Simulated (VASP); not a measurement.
These are PBE GGA with D4 dispersion, VASP's PBE PAW potentials (set 64) (plane waves; VASP 6.6.1) values and carry that method's errors.

Input for VASP

**INCAR**
```
# general
SYSTEM  = Cd
PREC    = Accurate
ENCUT   = 520
LREAL   = .FALSE.
LASPH   = .TRUE.
ICHARG  = 11

# electronic loop
EDIFF   = 1E-7
NELM    = 100
ALGO    = Normal
LMAXMIX = 4

# smearing
ISMEAR  = 0
SIGMA   = 0.05

# functional
GGA     = PE
IVDW    = 13

# output
LWAVE   = .FALSE.
LCHARG  = .FALSE.
LORBIT  = 11
```

### POSCAR
```
Cd
1
    1.4992847902    -2.5968377340     0.0000000000
    1.4992847902     2.5968377340     0.0000000000
   -0.0000000000     0.0000000000     5.5359567322
Cd
2
Direct
  0.3333330000   0.6666670000   0.2500000000
  0.6666670000   0.3333330000   0.7500000000
```

**KPOINTS**
```
k-points along high-symmetry lines
10
Line-mode
Reciprocal
  0.000000   0.000000   0.000000 ! GAMMA
 -0.000000   0.500000   0.000000 ! M

 -0.000000   0.500000   0.000000 ! M
 -0.333333   0.666667   0.000000 ! K

 -0.333333   0.666667   0.000000 ! K
  0.000000   0.000000   0.000000 ! GAMMA

  0.000000   0.000000   0.000000 ! GAMMA
  0.000000   0.000000   0.500000 ! A

  0.000000   0.000000   0.500000 ! A
 -0.000000   0.500000   0.500000 ! L

 -0.000000   0.500000   0.500000 ! L
 -0.333333   0.666667   0.500000 ! H

 -0.333333   0.666667   0.500000 ! H
  0.000000   0.000000   0.500000 ! A

 -0.000000   0.500000   0.500000 ! L
 -0.000000   0.500000   0.000000 ! M

 -0.333333   0.666667   0.500000 ! H
 -0.333333   0.666667   0.000000 ! K
```

POTCAR, in this order: Cd (PBE.64 set). Program: vasp_std. Read from the step before: CHGCAR.

Output of the run:

### OUTCAR
```
 ion  position               nearest neighbor table
   1  0.333  0.667  0.250-   2 3.26   2 3.26   2 3.26   2 3.26   2 3.26   2 3.26
   2  0.667  0.333  0.750-   1 3.26   1 3.26   1 3.26   1 3.26   1 3.26   1 3.26
  LATTYP: Found a hexagonal cell.
 ALAT       =     2.9985698423
 C/A-ratio  =     1.8461990293
 Subroutine PRICEL returns:
 Original cell was already a primitive cell.
 Subroutine GETGRP returns: Found 24 space group operations
The static configuration has the point symmetry D_3d.
 The point group associated with its full space group is D_6h.
The dynamic configuration has the point symmetry D_3d.
 Subroutine INISYM returns: Found 24 space group operations
   k-points           NKPTS =     90   k-points in BZ     NKDIM =     90   number of bands    NBANDS=     16
   number of dos      NEDOS =    301   number of ions     NIONS =      2
   total plane-waves  NPLWV =  24192
   dimension x,y,z NGX =    24 NGY =   24 NGZ =   42
   dimension x,y,z NGXF=    48 NGYF=   48 NGZF=   84
   ions per type =               2
   PREC   = accura    normal or accurate (medium, high low for compatibility)
   ISTART =      0    job   : 0-new  1-cont  2-samecut
   ICHARG =     11    charge: 1-file 2-atom 10-const
   ISPIN  =      1    spin polarized calculation?
   LNONCOLLINEAR =      F non collinear calculations
   LSORBIT =      F    spin-orbit coupling
...
```

OSZICAR:
```
       N       E                     dE             d eps       ncg     rms          rms(c)
DAV:   1     0.166356413054E+03    0.16636E+03   -0.13586E+04  2880   0.151E+03
DAV:   2     0.286927651239E+01   -0.16349E+03   -0.15991E+03  3024   0.372E+02
DAV:   3    -0.515724030251E+00   -0.33850E+01   -0.33704E+01  3520   0.635E+01
DAV:   4    -0.519693386481E+00   -0.39694E-02   -0.39692E-02  3384   0.194E+00
DAV:   5    -0.519705572685E+00   -0.12186E-04   -0.12186E-04  3512   0.996E-02
DAV:   6    -0.519705634267E+00   -0.61582E-07   -0.61595E-07  3432   0.624E-03
   1 F= -.13357845E+01 E0= -.13341806E+01  d E =-.320776E-02
```

**OUTCAR**
```
 val. band max:        3.0221358974   @ k =  -0.0370   0.5185   0.5000

 cond. band min:       3.0640200121   @ k =   0.0000   0.5000   0.4444



 k-point     1 :       0.0000    0.0000    0.0000
  band No.  band energies     occupation
      1      -6.8788      2.00000
      2      -6.5800      2.00000
      3      -6.2587      2.00000
      4      -6.2587      2.00000
      5      -6.2017      2.00000
      6      -6.2017      2.00000
      7      -5.9073      2.00000
      8      -5.7809      2.00000
      9      -5.7809      2.00000
     10      -5.5003      2.00000
     11      -5.5003      2.00000
     12       0.0122      2.00000
     13       0.1894      2.00000
     14      14.1263      0.00000
     15      17.2705      0.00000
     16      17.5275      0.00000

 k-point     2 :       0.0000    0.0556    0.0000
  band No.  band energies     occupation
      1      -6.8479      2.00000
      2      -6.5528      2.00000
      3      -6.2695      2.00000
      4      -6.2310      2.00000
      5      -6.2126      2.00000
      6      -6.1752      2.00000
      7      -5.8410      2.00000
      8      -5.8029      2.00000
      9      -5.7913      2.00000
     10      -5.5413      2.00000
     11      -5.4991      2.00000
     12       0.1331      2.00000
     13       0.2334      2.00000
     14      14.2262      0.00000
     15      16.0258      0.00000
     16      16.8432      0.00000

 k-point     3 :       0.0000    0.1111    0.0000
  band No.  band energies     occupation
      1      -6.7691      2.00000
      2      -6.4969      2.00000
      3      -6.2964      2.00000
      4      -6.2338      2.00000
      5      -6.1504      2.00000
      6      -6.0980      2.00000
      7      -5.8720      2.00000
      8      -5.8200      2.00000
      9      -5.6452      2.00000
     10      -5.6214      2.00000
     11      -5.4966      2.00000
     12       0.3706      2.00000
     13       0.4816      2.00000
     14      13.9412      0.00000
...
```

The density is held fixed in this step, so its total energy and stress have no physical meaning.

The crystal is Cd in the hcp structure. It was relaxed first. It is a metal: the "val. band max" and "cond. band min" in the log are only the sampled levels just below and just above the Fermi level, and the space between them is no band gap. The neighbour table leaves out an atom's own periodic images, so the six closest neighbours, in the plane at 3.00 Å, are missing from it.
